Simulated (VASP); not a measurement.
Computed with r2SCAN+rVV10, VASP's PBE PAW potentials (set 64) (plane waves; VASP).

The input files of a VASP run:

INCAR:
```
ALGO = Normal
BPARAM = 11.95
CPARAM = 0.0093
EDIFF = 1E-7
ENCUT = 520
ISIF = 2
ISMEAR = -5
LASPH = T
LCHARG = F
LMAXMIX = 4
LMIXTAU = T
LORBIT = 11
LREAL = F
LUSE_VDW = T
LWAVE = F
METAGGA = R2SCAN
NEDOS = 601
NELM = 100
PREC = Accurate
SYSTEM = ZrN
```

### KPOINTS_OPT
```
k-points along high-symmetry lines
10
Line-mode
Reciprocal
  0.000000   0.000000   0.000000 ! GAMMA
  0.500000   0.000000   0.500000 ! X

  0.500000   0.000000   0.500000 ! X
  0.625000   0.250000   0.625000 ! U

  0.375000   0.375000   0.750000 ! K
  0.000000   0.000000   0.000000 ! GAMMA

  0.000000   0.000000   0.000000 ! GAMMA
  0.500000   0.500000   0.500000 ! L

  0.500000   0.500000   0.500000 ! L
  0.500000   0.250000   0.750000 ! W

  0.500000   0.250000   0.750000 ! W
  0.500000   0.000000   0.500000 ! X
```

KPOINTS:
```
Automatic mesh
0
Gamma
15 15 15
0 0 0
```

File POSCAR:
```
ZrN
3.2387550
  0.0000000000   0.7071068344   0.7071068344
  0.7071068344   0.0000000000   0.7071068344
  0.7071068344   0.7071068344   0.0000000000
N Zr
1 1
Cart
  0.0000000000   0.0000000000   0.0000000000
  0.7071068344   0.7071068344   0.7071068344
```

POTCAR, in this order: N Zr_sv (PBE.64 set). Program: vasp_std.

What will the output report for the number of irreducible k-points (NKPTS), number of bands (NBANDS), largest plane-wave count, number of space-group operations, FFT grid (NGX, NGY, NGZ)?

```yaml
number of irreducible k-points (NKPTS): 120
number of bands (NBANDS): 12
largest_plane_wave_count: 657
number_of_space_group_operations: 48
FFT grid (NGX, NGY, NGZ): 24 × 24 × 24
```

The structure comes from a measured ZrN entry (Fm-3m) of the Crystallography Open Database, whose conditions weren't checked. It was relaxed first. The electron count is odd and the run is not spin-polarised, which forces a metal.
